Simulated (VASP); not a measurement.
# V in VASP: single point with LDA

Aim: the single point of V with LDA.

Program: VASP 6.6.1. These are calculated values, not measurements. Logs are shortened: lines on timing, memory, paths and dates and some standing lists are left out, and cuts for length are marked.

## (1) The cell of the first run

The cell holds a slab with vacuum, 1 atom: a = 2.695 Å, b = 2.695 Å, c = 14.000 Å, α = 90.00°, β = 90.00°, γ = 120.00°.

## (2) Single point, LDA, collinear spin, ferromagnetic start

The input, INCAR:

```
SYSTEM = V
ALGO = Normal ; EDIFF = 1E-7
ENCUT = 520 ; GGA = CA
ISIF = 2 ; ISMEAR = -1
ISPIN = 2 ; LASPH = .TRUE.
LCHARG = .TRUE. ; LELF = .TRUE.
LMAXMIX = 4 ; LORBIT = 11
LREAL = .FALSE. ; LVHAR = .TRUE.
LWAVE = .FALSE. ; MAGMOM = 0.45
NBANDS = 16 ; NELM = 150
PREC = Accurate ; SIGMA = 0.05
```

The input, KPOINTS:

```
k-points
0
G
  12 12 1
  0 0 0
```

The input, POSCAR:

```
V
1.0
    2.6952092500      0.0000000000      0.0000000000
   -1.3476046200      2.3341195200      0.0000000000
    0.0000000000      0.0000000000     14.0000000000
V
1
Direct
    0.0000000000      0.0000000000      0.5000000000
```

Potentials or basis: VASP PAW LDA potentials, release 64 (V_sv).

The run is started by

```sh
$ cat potpaw_LDA.64/V_sv/POTCAR > POTCAR
$ mpirun -np 1 vasp_std > vasp.out
```

OUTCAR:

```text
SYSTEM = V
   EDIFF = 1E-7
   ENCUT = 520
   GGA = CA
   ISIF = 2
   ISMEAR = -1
   ISPIN = 2
   LASPH = .TRUE.
   LORBIT = 11
   LREAL = .FALSE.
   NELM = 150
   PREC = Accurate

 ion  position               nearest neighbor table
   1  0.000  0.000  0.500-

  LATTYP: Found a hexagonal cell.
 ALAT       =     2.6952092500
 C/A-ratio  =     5.1944018818

  Lattice vectors:

 A1 = (   2.6952092500,   0.0000000000,   0.0000000000)
 A2 = (  -1.3476046200,   2.3341195200,   0.0000000000)
 A3 = (   0.0000000000,   0.0000000000,  14.0000000000)

Analysis of symmetry for initial positions (statically):
=====================================================================
 Subroutine PRICEL returns:
 Original cell was already a primitive cell.

 Routine SETGRP: Setting up the symmetry group for a
 hexagonal supercell.

 Subroutine GETGRP returns: Found 24 space group operations
 (whereof 24 operations were pure point group operations)
 out of a pool of 24 trial point group operations.

The static configuration has the point symmetry D_6h.

Analysis of symmetry for dynamics (positions and initial velocities):
=====================================================================
 Subroutine PRICEL returns:
 Original cell was already a primitive cell.

 Routine SETGRP: Setting up the symmetry group for a
 hexagonal supercell.

 Subroutine GETGRP returns: Found 24 space group operations
 (whereof 24 operations were pure point group operations)
 out of a pool of 24 trial point group operations.

The dynamic configuration has the point symmetry D_6h.

Analysis of structural, dynamic, and magnetic symmetry:
=====================================================================
 Subroutine PRICEL returns:
 Original cell was already a primitive cell.

 Routine SETGRP: Setting up the symmetry group for a
 hexagonal supercell.

 Subroutine GETGRP returns: Found 24 space group operations
 (whereof 24 operations were pure point group operations)
 out of a pool of 24 trial point group operations.

The overall configuration has the point symmetry D_6h.

 Subroutine INISYM returns: Found 24 space group operations
 (whereof 24 operations are pure point group operations),
 and found     1 'primitive' translations

----------------------------------------------------------------------------------------

                                     Primitive cell
[... 99 lines left out ...]
   EFERMI_NEDOS =   21; number of points for ismear=-14 and -15
   IALGO  =     38    algorithm
   IMIX   =      4    mixing-type and parameters
     AMIX     =   0.40;   BMIX     =  1.00
     AMIX_MAG =   1.60;   BMIX_MAG =  1.00
  volume/ion in A,a.u.               =      88.07       594.35
  Fermi-wavevector in a.u.,A,eV,Ry     =   0.865183  1.634959 10.184532  0.748542
  Thomas-Fermi vector in A             =   1.983389
   LORBIT       =     11    0 simple, 1 ext, 2 COOP (PROOUT), +10 PAW based schemes
   GGA     = CA    functional components
   LHFCALC =     F    Hartree Fock is set to
   AEXX    =    0.0000 exact exchange contribution
   IVDW    =     0    specifies the selected vdW correction
   LEPSILON=     F    determine dielectric tensor
   LRPA    =     F    only Hartree local field effects (RPA)
 spin polarized calculation
  energy-cutoff  :      520.00
  volume of cell :       88.07
 maximum number of plane-waves:      2409
 NGX is ok and might be reduce to    20
   NGX =  9   NGY =  9   NGZ = 53

 number of electron      13.0000006 magnetization       0.0000344

 number of electron      13.0000006 magnetization      -0.0000065

 Free energy of the ion-electron system (eV)
  ---------------------------------------------------
  ext. energy  EPLUGINS =         0.00000000
  ---------------------------------------------------
  free energy    TOTEN  =        -7.20236436 eV

  energy without entropy =       -7.18410144  energy(sigma->0) =       -7.19323290

 E-fermi :  -2.5146     XC(G=0):  -3.5959

 val. band max:       -2.5269110736   @ k =   0.1667   0.0833   0.0000
 cond. band min:      -2.4616966186   @ k =   0.0833   0.0833   0.0000
 fundamental gap:      0.0652144550
 Fermi energy:        -2.5145881160

 spin component 1

 k-point     1 :       0.0000    0.0000    0.0000
  band No.  band energies     occupation
      1     -65.9071      1.00000
      2     -40.3388      1.00000
      3     -39.7056      1.00000
      4     -39.7056      1.00000
      5      -6.8503      1.00000
      6      -3.1836      1.00000
[... 337 lines left out ...]
      2     -40.2338      1.00000
      3     -40.1467      1.00000
      4     -40.1467      1.00000
      5      -2.8147      0.99753
      6      -2.8147      0.99753
[... 8 lines left out ...]
     15       8.7566      0.00000
     16      10.6810      0.00000
 Fermi energy:        -2.5145881160

 spin component 2

 k-point     1 :       0.0000    0.0000    0.0000
  band No.  band energies     occupation
      1     -65.9071      1.00000
      2     -40.3388      1.00000
      3     -39.7056      1.00000
      4     -39.7056      1.00000
      5      -6.8503      1.00000
      6      -3.1836      1.00000
[... 338 lines left out ...]
      3     -40.1467      1.00000
      4     -40.1467      1.00000
      5      -2.8147      0.99753
      6      -2.8147      0.99753
[... 8 lines left out ...]
     15       8.7566      0.00000
     16      10.6811      0.00000

------------------------ aborting loop because EDIFF is reached ----------------------------------------

  FORCE on cell =-STRESS in cart. coord.  units (eV):
  Direction    XX          YY          ZZ          XY          YZ          ZX
  --------------------------------------------------------------------------------------
  -------------------------------------------------------------------------------------
  Total       -4.2055434     -4.2055428     -0.0059640     -0.0000000      0.0000000      0.0000000
  in kB      -76.5048703    -76.5048599     -0.1084931     -0.0000002      0.0000000      0.0000000
  external PRESSURE =     -51.0394077 kB  Pullay stress =       0.0000000 kB

 VOLUME and BASIS-vectors are now :
 -----------------------------------------------------------------------------
  energy-cutoff  :      520.00
  volume of cell :       88.07
      direct lattice vectors                 reciprocal lattice vectors
     2.695209250  0.000000000  0.000000000     0.371028706  0.214213537  0.000000000
    -1.347604620  2.334119520  0.000000000     0.000000000  0.428427076  0.000000000
     0.000000000  0.000000000 14.000000000     0.000000000  0.000000000  0.071428571

 POSITION                                       TOTAL-FORCE (eV/Angst)
 -----------------------------------------------------------------------------------
      0.00000      0.00000      7.00000         0.000000      0.000000      0.000000
 -----------------------------------------------------------------------------------
    total drift:                               -0.000000      0.000000      0.000000

  FREE ENERGIE OF THE ION-ELECTRON SYSTEM (eV)
  ---------------------------------------------------
  free  energy   TOTEN  =        -7.2023643592 eV

  energy  without entropy=       -7.1841014361  energy(sigma->0) =       -7.19323290

 total charge

# of ion       s       p       d       tot
------------------------------------------
    1        2.316   6.084   3.018  11.418

 magnetization (x)

# of ion       s       p       d       tot
------------------------------------------
    1       -0.000  -0.000  -0.000  -0.000
```

stdout:

```text
POSCAR found type information on POSCAR V
 POSCAR found :  1 types and       1 ions
 scaLAPACK will be used
 LDA part: xc-table for (Slater(with rela. corr.)+CA(PZ))
 , standard interpolation
 POSCAR, INCAR and KPOINTS ok, starting setup
 FFT: planning ... GRIDC
 FFT: planning ... GRID_SOFT
 FFT: planning ... GRID
 WAVECAR not read
 entering main loop
```

It took 49 s on 1 thread of AMD EPYC 9R14 (Zen 4), shared host; peak memory 0.16 GiB.

Results:

```yaml
Free_energy: -7.2024 eV
Net_moment: 0.00 μB per cell
Valence_electrons_inside_the_program's_atomic_spheres: V 11.42
```
